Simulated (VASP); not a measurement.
Method: PBE GGA, VASP's PBE PAW potentials (set 64) (plane waves; VASP 6.6.1).

VASP input:

INCAR:
```
# general
SYSTEM =Sn
PREC   =Accurate
ENCUT  =400
LREAL  =F
LASPH  =T

# electronic loop
EDIFF  =1E-2
NELM   =100
ALGO   =Normal
LMAXMIX=4

# smearing
ISMEAR =0
SIGMA  =0.05

# functional
GGA    =PE

# ions
ISIF   =2

# output
LWAVE  =F
LCHARG =F
```

File KPOINTS:
```
Automatic mesh
0
Gamma
6 6 6
0 0 0
```

### POSCAR
```
Sn
4.5884160
  0.0000000000   0.7071067663   0.7071067663
  0.7071067663   0.0000000000   0.7071067663
  0.7071067663   0.7071067663   0.0000000000
Sn
2
Direct
  0.0000000000   0.0000000000   0.0000000000
  0.2500000000   0.2500000000   0.2500000000
```

POTCAR, in this order: Sn_d (PBE.64 set). Program: vasp_std.

Output of the run:

**OSZICAR**
```
       N       E                     dE             d eps       ncg     rms          rms(c)
DAV:   1     0.193933360166E+03    0.19393E+03   -0.13320E+04   576   0.194E+03
DAV:   2     0.105817604419E+02   -0.18335E+03   -0.18162E+03   582   0.404E+02
DAV:   3    -0.708501253478E+01   -0.17667E+02   -0.17592E+02   630   0.141E+02
DAV:   4    -0.764857408695E+01   -0.56356E+00   -0.56264E+00   656   0.277E+01
DAV:   5    -0.766986371000E+01   -0.21290E-01   -0.21289E-01   792   0.478E+00    0.326E+00
DAV:   6    -0.762634878547E+01    0.43515E-01   -0.28116E-02   460   0.236E+00    0.192E+00
DAV:   7    -0.760520121971E+01    0.21148E-01   -0.55896E-02   472   0.263E+00    0.171E-01
DAV:   8    -0.760726526479E+01   -0.20640E-02   -0.78400E-03   292   0.117E+00
   1 F= -.76072653E+01 E0= -.76070002E+01  d E =-.530114E-03
```

### OUTCAR
```
------------------------ aborting loop because EDIFF is reached ----------------------------------------
  FORCE on cell =-STRESS in cart. coord.  units (eV):
  Direction    XX          YY          ZZ          XY          YZ          ZX
  --------------------------------------------------------------------------------------
  Total        0.6140609      0.6140609      0.6140609      0.0000000      0.0000000     -0.0000000
  in kB       14.4028585     14.4028585     14.4028585      0.0000000      0.0000000     -0.0000000
  external PRESSURE =      14.4028585 kB  Pullay stress =       0.0000000 kB
  volume of cell :       68.31
      direct lattice vectors                 reciprocal lattice vectors
     0.000000000  3.244500000  3.244500000    -0.154106950  0.154106950  0.154106950
     3.244500000  0.000000000  3.244500000     0.154106950 -0.154106950  0.154106950
     3.244500000  3.244500000  0.000000000     0.154106950  0.154106950 -0.154106950
 POSITION                                       TOTAL-FORCE (eV/Angst)
 -----------------------------------------------------------------------------------
      0.00000      0.00000      0.00000        -0.000000     -0.000000     -0.000000
      1.62225      1.62225      1.62225         0.000000      0.000000      0.000000
 -----------------------------------------------------------------------------------
    total drift:                                0.000000      0.000000      0.000000
  FREE ENERGIE OF THE ION-ELECTRON SYSTEM (eV)
  ---------------------------------------------------
  free  energy   TOTEN  =        -7.6072652648 eV

  energy  without entropy=       -7.6067351506  energy(sigma->0) =       -7.60700021
```
(Selected blocks of OUTCAR.)

The compound is Sn in the diamond structure, grey tin, stable below 13 °C. The cell was not relaxed at this level. The run is one of a series of settings, and its EDIFF = 1E-2 is coarse on purpose: the last electronic step still moved the energy by 2 meV, and the stress, which is more sensitive to an unconverged density, shouldn't be taken as PBE's converged pressure at this volume.
